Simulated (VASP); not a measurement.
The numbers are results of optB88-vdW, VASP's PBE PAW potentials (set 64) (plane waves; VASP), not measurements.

VASP ran on this input.

### INCAR
```
! general
SYSTEM   = HfS2
PREC     = Accurate
ENCUT    = 520   ! plane-wave cut-off (eV)
LREAL    = .FALSE.
LASPH    = .TRUE.   ! aspherical one-centre terms

! electronic loop
EDIFF    = 1E-7   ! SCF stop (eV)
NELM     = 100
ALGO     = Normal
LMAXMIX  = 6   ! l cut-off of mixed one-centre charges

! smearing
ISMEAR   = 0   ! Gaussian
SIGMA    = 0.05

! functional
GGA      = BO
LUSE_VDW = .TRUE.
AGGAC    = 0.0
PARAM1   = 0.1833333333
PARAM2   = 0.22

! ions
IBRION   = 2   ! conjugate gradients
NSW      = 30   ! most ionic steps
ISIF     = 4
EDIFFG   = -0.01   ! ionic stop

! output
LWAVE    = .FALSE.
LCHARG   = .FALSE.
```

**POSCAR**
```
HfS2
1
    1.7820206512    -3.0865500955     0.0000000000
    1.7820206512     3.0865500955     0.0000000000
    0.0000000000     0.0000000000     5.7360558373
Hf S
1 2
Direct
  0.0000000000   0.0000000000   0.0000000000
  0.3333330000   0.6666670000   0.2472756411
  0.6666670000   0.3333330000   0.7527243589
```

KPOINTS:
```
Automatic mesh
0
Gamma
7 7 4
0 0 0
```

POTCAR, in this order: Hf_pv S (PBE.64 set). Program: vasp_std.

Output

### OUTCAR
```
 ion  position               nearest neighbor table
   1  0.000  0.000  0.000-   2 2.50   3 2.50   3 2.50   2 2.50   3 2.50   2 2.50
   2  0.333  0.667  0.247-   1 2.50   1 2.50   1 2.50
   3  0.667  0.333  0.753-   1 2.50   1 2.50   1 2.50
  LATTYP: Found a hexagonal cell.
 ALAT       =     3.5640411184
 C/A-ratio  =     1.6094247083
 Subroutine PRICEL returns:
 Original cell was already a primitive cell.
 Subroutine GETGRP returns: Found 12 space group operations
The static configuration has the point symmetry D_3d.
The dynamic configuration has the point symmetry D_3d.
 Subroutine INISYM returns: Found 12 space group operations
 Subroutine IBZKPT returns following result:
 Found     28 irreducible k-points:

 Following reciprocal coordinates:
            Coordinates               Weight
  0.000000  0.000000  0.000000      1.000000
  0.142857 -0.000000  0.000000      6.000000
  0.285714 -0.000000  0.000000      6.000000
  0.428571  0.000000  0.000000      6.000000
  0.142857  0.142857  0.000000      6.000000
  0.285714  0.142857  0.000000     12.000000
  0.428571  0.142857  0.000000      6.000000
  0.285714  0.285714  0.000000      6.000000
  0.000000  0.000000  0.250000      2.000000
  0.142857 -0.000000  0.250000      6.000000
 -0.000000  0.142857  0.250000      6.000000
  0.285714 -0.000000  0.250000      6.000000
 -0.000000  0.285714  0.250000      6.000000
  0.428571  0.000000  0.250000      6.000000
  0.000000  0.428571  0.250000      6.000000
  0.142857  0.142857  0.250000     12.000000
  0.285714  0.142857  0.250000     12.000000
 -0.142857  0.428571  0.250000     12.000000
  0.428571  0.142857  0.250000     12.000000
  0.285714  0.285714  0.250000     12.000000
  0.000000  0.000000  0.500000      1.000000
  0.142857 -0.000000  0.500000      6.000000
...
```

### OSZICAR
```
       N       E                     dE             d eps       ncg     rms          rms(c)
DAV:   1     0.100043543350E+03    0.10004E+03   -0.11330E+04   840   0.132E+03
DAV:   2    -0.137283638507E+02   -0.11377E+03   -0.11171E+03  1085   0.258E+02
DAV:   3    -0.190743074588E+02   -0.53459E+01   -0.53362E+01  1148   0.514E+01
DAV:   4    -0.191368281584E+02   -0.62521E-01   -0.62502E-01  1108   0.649E+00
DAV:   5    -0.191382167185E+02   -0.13886E-02   -0.13884E-02  1162   0.885E-01    0.541E+01
DAV:   6    -0.174355547935E+02    0.17027E+01   -0.57923E+00   973   0.122E+01    0.396E+01
DAV:   7    -0.174072075474E+02    0.28347E-01   -0.17651E+00  1113   0.834E+00    0.330E+00
DAV:   8    -0.173504270864E+02    0.56780E-01   -0.26801E-01  1015   0.337E+00    0.185E+00
DAV:   9    -0.173470736260E+02    0.33535E-02   -0.31564E-02  1142   0.112E+00    0.704E-01
DAV:  10    -0.173471286076E+02   -0.54982E-04   -0.27710E-03  1099   0.321E-01    0.390E-01
DAV:  11    -0.173471837074E+02   -0.55100E-04   -0.54501E-04  1134   0.147E-01    0.266E-01
DAV:  12    -0.173471571485E+02    0.26559E-04   -0.98484E-05  1099   0.570E-02    0.736E-02
DAV:  13    -0.173471566923E+02    0.45620E-06   -0.56430E-06  1220   0.165E-02    0.166E-02
DAV:  14    -0.173471567128E+02   -0.20500E-07   -0.49510E-07  1120   0.535E-03
   1 F= -.17347157E+02 E0= -.17347157E+02  d E =-.173472E+02
       N       E                     dE             d eps       ncg     rms          rms(c)
DAV:   1    -0.173813960347E+02   -0.34239E-01   -0.38338E+00   840   0.106E+01    0.256E+00
DAV:   2    -0.173912036699E+02   -0.98076E-02   -0.17737E-01  1015   0.272E+00    0.144E+00
DAV:   3    -0.173903137797E+02    0.88989E-03   -0.67241E-03  1093   0.542E-01    0.441E-01
DAV:   4    -0.173902828910E+02    0.30889E-04   -0.14187E-03  1050   0.214E-01    0.202E-01
DAV:   5    -0.173902892317E+02   -0.63407E-05   -0.84155E-05  1113   0.620E-02    0.605E-02
DAV:   6    -0.173902803073E+02    0.89244E-05   -0.35888E-05  1043   0.373E-02    0.386E-02
DAV:   7    -0.173902807097E+02   -0.40239E-06   -0.76601E-06  1148   0.158E-02    0.173E-02
DAV:   8    -0.173902805420E+02    0.16771E-06   -0.32116E-06  1022   0.990E-03    0.511E-03
DAV:   9    -0.173902804988E+02    0.43113E-07   -0.56680E-07  1043   0.464E-03
   2 F= -.17390280E+02 E0= -.17390280E+02  d E =-.431238E-01
       N       E                     dE             d eps       ncg     rms          rms(c)
DAV:   1    -0.173936004276E+02   -0.33199E-02   -0.13772E+00   854   0.632E+00    0.149E+00
DAV:   2    -0.173972619745E+02   -0.36615E-02   -0.64545E-02  1043   0.162E+00    0.838E-01
DAV:   3    -0.173969583631E+02    0.30361E-03   -0.20543E-03  1087   0.305E-01    0.289E-01
DAV:   4    -0.173969422879E+02    0.16075E-04   -0.46432E-04  1050   0.120E-01    0.116E-01
DAV:   5    -0.173969434488E+02   -0.11609E-05   -0.22898E-05  1085   0.332E-02    0.356E-02
DAV:   6    -0.173969398776E+02    0.35713E-05   -0.18410E-05  1008   0.252E-02    0.220E-02
DAV:   7    -0.173969401370E+02   -0.25945E-06   -0.19851E-06  1141   0.834E-03    0.104E-02
DAV:   8    -0.173969400546E+02    0.82438E-07   -0.65930E-07   973   0.440E-03
   3 F= -.17396940E+02 E0= -.17396940E+02  d E =-.497833E-01
       N       E                     dE             d eps       ncg     rms          rms(c)
DAV:   1    -0.174112543424E+02   -0.14314E-01   -0.65943E-01   840   0.569E+00    0.867E-01
DAV:   2    -0.174025089397E+02    0.87454E-02   -0.37546E-02  1085   0.128E+00    0.372E-01
DAV:   3    -0.174013748711E+02    0.11341E-02   -0.29760E-03  1123   0.327E-01    0.183E-01
DAV:   4    -0.174010515759E+02    0.32330E-03   -0.56219E-04  1108   0.148E-01    0.105E-01
DAV:   5    -0.174009876459E+02    0.63930E-04   -0.16622E-04  1071   0.824E-02    0.435E-02
DAV:   6    -0.174009897260E+02   -0.20801E-05   -0.18852E-05  1029   0.311E-02    0.199E-02
DAV:   7    -0.174009904356E+02   -0.70966E-06   -0.35186E-06  1106   0.117E-02    0.755E-03
DAV:   8    -0.174009904972E+02   -0.61609E-07   -0.28050E-07   895   0.387E-03
   4 F= -.17400990E+02 E0= -.17400990E+02  d E =-.405044E-02
       N       E                     dE             d eps       ncg     rms          rms(c)
DAV:   1    -0.174037539300E+02   -0.27635E-02   -0.14972E-01   840   0.271E+00    0.416E-01
DAV:   2    -0.174017855784E+02    0.19684E-02   -0.84857E-03  1078   0.606E-01    0.179E-01
DAV:   3    -0.174015281303E+02    0.25745E-03   -0.67666E-04  1138   0.156E-01    0.876E-02
DAV:   4    -0.174014545558E+02    0.73575E-04   -0.12776E-04  1095   0.699E-02    0.503E-02
DAV:   5    -0.174014401397E+02    0.14416E-04   -0.38184E-05  1085   0.395E-02    0.206E-02
DAV:   6    -0.174014406467E+02   -0.50692E-06   -0.43145E-06  1022   0.148E-02    0.935E-03
DAV:   7    -0.174014408203E+02   -0.17359E-06   -0.79545E-07  1092   0.560E-03    0.354E-03
DAV:   8    -0.174014408306E+02   -0.10324E-07   -0.60044E-08   546   0.185E-03
   5 F= -.17401441E+02 E0= -.17401441E+02  d E =-.450078E-02
```

**OUTCAR**
```
------------------------ aborting loop because EDIFF is reached ----------------------------------------
  FORCE on cell =-STRESS in cart. coord.  units (eV):
  Direction    XX          YY          ZZ          XY          YZ          ZX
  --------------------------------------------------------------------------------------
  Total        1.0551631      1.0551629      1.0579716      0.0000000      0.0000000     -0.0000000
  in kB       26.7917283     26.7917236     26.8630391      0.0000000      0.0000000     -0.0000000
  external PRESSURE =      26.8154970 kB  Pullay stress =       0.0000000 kB
  volume of cell :       63.10
      direct lattice vectors                 reciprocal lattice vectors
     1.798821804 -3.115650490 -0.000000000     0.277959717 -0.160480131 -0.000000000
     1.798821804  3.115650490  0.000000000     0.277959717  0.160480131 -0.000000000
     0.000000000  0.000000000  5.629405806    -0.000000000 -0.000000000  0.177638642
  FREE ENERGIE OF THE ION-ELECTRON SYSTEM (eV)
  ---------------------------------------------------
  free  energy   TOTEN  =       -17.4014408306 eV

  energy  without entropy=      -17.4014408306  energy(sigma->0) =      -17.40144083

 reached required accuracy - stopping structural energy minimisation
```
(Selected blocks of OUTCAR.)

CONTCAR:
```
HfS2
   1.00000000000000
     1.7988218041362547   -3.1156504902167139   -0.0000000000000000
     1.7988218041362547    3.1156504902167139    0.0000000000000000
     0.0000000000000000    0.0000000000000000    5.6294058059911904
  Hf              S
     1     2
Direct
     0.0000000000000000    0.0000000000000000    1.0000000000000000
     0.3333330000000032    0.6666669999999968    0.2586733805532161
     0.6666669999999968    0.3333330000000032    0.7413266194467839
```

OUTCAR:
```
 val. band max:        4.0433524253   @ k =   0.0000   0.0000   0.0000

 cond. band min:       4.8057748224   @ k =   0.4286   0.0000   0.5000


 Fermi energy:         4.2864011800

 k-point     1 :       0.0000    0.0000    0.0000
  band No.  band energies     occupation
      1     -27.0391      2.00000
      2     -26.9345      2.00000
      3     -26.9345      2.00000
      4      -9.4908      2.00000
      5      -7.5745      2.00000
      6      -1.2693      2.00000
      7       0.9968      2.00000
      8       0.9968      2.00000
      9       3.7300      2.00000
     10       3.7300      2.00000
     11       4.0434      2.00000
     12       5.7404      0.00000
     13       5.7404      0.00000
     14       6.2831      0.00000
     15       8.9731      0.00000

 k-point     2 :       0.1429   -0.0000    0.0000
  band No.  band energies     occupation
      1     -27.0314      2.00000
      2     -26.9742      2.00000
      3     -26.9434      2.00000
      4      -9.2522      2.00000
      5      -7.6217      2.00000
      6      -0.9608      2.00000
      7       0.7914      2.00000
      8       1.1147      2.00000
      9       2.4218      2.00000
     10       3.2148      2.00000
     11       3.8568      2.00000
     12       5.6585      0.00000
     13       6.3279      0.00000
     14       6.6365      0.00000
     15       8.7852      0.00000

 k-point     3 :       0.2857   -0.0000    0.0000
  band No.  band energies     occupation
      1     -27.0625      2.00000
      2     -27.0136      2.00000
      3     -26.9634      2.00000
      4      -8.6600      2.00000
      5      -7.7233      2.00000
      6      -0.2513      2.00000
      7       0.3989      2.00000
      8       0.8358      2.00000
      9       1.3111      2.00000
     10       2.5894      2.00000
     11       2.9666      2.00000
     12       5.2124      0.00000
     13       7.1102      0.00000
     14       7.3665      0.00000
     15       9.5643      0.00000
...
```

Unless said otherwise, spin-orbit coupling is left out, though it shifts the bands of the heavy elements here.

The compound is HfS2 in the 1T layered structure. This cell is one point of a volume scan, at 0.94 of the reference volume. Symmetry was kept, so distortions that lower it aren't found.
